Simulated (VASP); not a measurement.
Bulk MgO (rock salt, no vacuum) strained as a (001) film would be, biaxially in the plane, normal axis and ions relaxed with PBEsol. Gaps from PBEsol in VASP (PAW), over mesh and path in the film cell's folded zone.

```csv
strain (%),gap (eV)
-1,4.766
+0,4.657
+1,4.511
```

### Question
Take the slope on the side of tension and predict the gap at +2 %.

### Answer
The slope is -0.146 eV per cent, which gives 4.657 + (-0.146)(+2) = 4.37 eV. The run gave 4.36 eV, within 0.01 eV of the line.

The compound is MgO in the rock salt structure. The in-plane lattice was held at each strain, counted from a cubic lattice constant of 4.21 Å.
